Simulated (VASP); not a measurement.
# Na2Te (Fm-3m) in VASP: notebook, part 2 of 2

VASP 6.6.1.

### Step 4. Single point, PBEsol

Input file INCAR:

```
PREC = Accurate
ENCUT = 520
EDIFF = 1E-6
ISMEAR = 0
SIGMA = 0.01
LREAL = F
LASPH = T
NELM = 100
ALGO = Normal
ISIF = 2
LWAVE = F
LCHARG = F
GGA = PS
NBANDS = 17
```

Input file KPOINTS:

```
regular mesh
0
Gamma
  2 2 2
```

Input file POSCAR:

```
Na2Te
1.0
    0.0000000000      3.6390806182      3.6390806182
    3.6390806182      0.0000000000      3.6390806182
    3.6390806182      3.6390806182      0.0000000000
Te Na
1 2
Direct
    0.0000000000      0.0000000000      0.0000000000
    0.2500000000      0.2500000000      0.2500000000
    0.7500000000      0.7500000000      0.7500000000
```

Potentials or basis: VASP PAW PBE potentials, release 64 (Te, Na_pv).

Run with:

```
$ cat potpaw_PBE.64/Te/POTCAR potpaw_PBE.64/Na_pv/POTCAR > POTCAR
$ mpirun -np 1 vasp_std > vasp.out
```

OUTCAR:

```text
PREC = Accurate
   ENCUT = 520
   EDIFF = 1E-6
   ISMEAR = 0
   LREAL = F
   LASPH = T
   NELM = 100
   ISIF = 2
   GGA = PS

 ion  position               nearest neighbor table
   1  0.000  0.000  0.000-   2 3.15   3 3.15   3 3.15   3 3.15   3 3.15   2 3.15   2 3.15   2 3.15

   2  0.250  0.250  0.250-   1 3.15   1 3.15   1 3.15   1 3.15
   3  0.750  0.750  0.750-   1 3.15   1 3.15   1 3.15   1 3.15

  LATTYP: Found a face centered cubic cell.
 ALAT       =     7.2781612364

  Lattice vectors:

 A1 = (   0.0000000000,   3.6390806182,   3.6390806182)
 A2 = (   3.6390806182,   0.0000000000,   3.6390806182)
 A3 = (   3.6390806182,   3.6390806182,   0.0000000000)

Analysis of symmetry for initial positions (statically):
=====================================================================
 Subroutine PRICEL returns:
 Original cell was already a primitive cell.

 Routine SETGRP: Setting up the symmetry group for a
 face centered cubic supercell.

 Subroutine GETGRP returns: Found 48 space group operations
 (whereof 48 operations were pure point group operations)
[... 143 lines left out ...]

  energy without entropy =       -8.57886811  energy(sigma->0) =       -8.57886811

 E-fermi :   0.9713     XC(G=0):  -7.4072

 val. band max:        0.8762932767   @ k =   0.0000   0.0000   0.0000
 cond. band min:       2.7774147719   @ k =   0.0000   0.0000   0.0000
 fundamental gap:      1.9011214952
 Fermi energy:         0.9712882316

 k-point     1 :       0.0000    0.0000    0.0000
  band No.  band energies     occupation
      1     -22.2078      2.00000
      2     -22.2078      2.00000
      3     -22.2078      2.00000
      4     -22.1880      2.00000
      5     -22.1880      2.00000
      6     -22.1880      2.00000
[... 37 lines left out ...]
      4     -22.1854      2.00000
      5     -22.1854      2.00000
      6     -22.1832      2.00000
[... 9 lines left out ...]
     16      10.6238      0.00000
     17      10.7869      0.00000

------------------------ aborting loop because EDIFF is reached ----------------------------------------

  FORCE on cell =-STRESS in cart. coord.  units (eV):
  Direction    XX          YY          ZZ          XY          YZ          ZX
  --------------------------------------------------------------------------------------
  -------------------------------------------------------------------------------------
  Total        0.4575975      0.4575975      0.4575975     -0.0000000     -0.0000000     -0.0000000
  in kB        7.6065766      7.6065766      7.6065766     -0.0000000     -0.0000000     -0.0000000
  external PRESSURE =       7.6065766 kB  Pullay stress =       0.0000000 kB

 VOLUME and BASIS-vectors are now :
 -----------------------------------------------------------------------------
  energy-cutoff  :      520.00
  volume of cell :       96.38
      direct lattice vectors                 reciprocal lattice vectors
     0.000000000  3.639080618  3.639080618    -0.137397341  0.137397341  0.137397341
     3.639080618  0.000000000  3.639080618     0.137397341 -0.137397341  0.137397341
     3.639080618  3.639080618  0.000000000     0.137397341  0.137397341 -0.137397341

 POSITION                                       TOTAL-FORCE (eV/Angst)
 -----------------------------------------------------------------------------------
      0.00000      0.00000      0.00000         0.000000     -0.000000     -0.000000
      1.81954      1.81954      1.81954         0.000000      0.000000      0.000000
      5.45862      5.45862      5.45862        -0.000000     -0.000000     -0.000000
 -----------------------------------------------------------------------------------
    total drift:                                0.000000     -0.000000      0.000000

  FREE ENERGIE OF THE ION-ELECTRON SYSTEM (eV)
  ---------------------------------------------------
  free  energy   TOTEN  =        -8.5788681080 eV

  energy  without entropy=       -8.5788681080  energy(sigma->0) =       -8.57886811
```

Run time: 10 s. Hardware: 1 thread of Intel Xeon Platinum 8175M at 2.50GHz (Skylake/Cascade Lake), shared host; peak memory 0.22 GiB.

Results:

```yaml
Free_energy: -8.5789 eV
Pressure: 0.8 GPa
Band_gap_on_the_k_mesh: 1.90 eV, direct
```

Caveat: the k mesh is coarse (spacing up to 0.75 Å⁻¹), so the values aren't converged; the PAW data sets were made with another functional, which shifts forces and pressure a little; spin-orbit coupling is left out, which moves the levels of the heavy elements.

### Step 5. Summary

| level | k mesh | exchange at q = 0 | grid for exact exchange (PRECFOCK) | screening parameter | mesh quality | gap on the mesh (eV) | pressure (GPa) |
| --- | --- | --- | --- | --- | --- | --- | --- |
| PBEsol | 4 × 4 × 4 | - | - | - | not flagged | 1.98 | -0.2 |
| HSE06 | 4 × 4 × 4 | truncated | Normal | 0.2079 1/A | not flagged | 2.83 | 0.1 |
| PBEsol | 2 × 2 × 2 | - | - | - | coarse | 1.90 | 0.8 |

Alike in all rows: task single point; potentials or basis VASP PAW PBE potentials, release 64 (Te, Na_pv); no spin polarisation; cell as given; cutoff (eV) 520; smearing gaussian 0.01 eV.

Caveats: some runs use coarse meshes; the PAW data sets were made with another functional, which shifts forces and pressure a little; spin-orbit coupling is left out, which moves the levels of the heavy elements.

Total energies depend on the potentials used, so only differences within one code and one set of settings carry meaning.
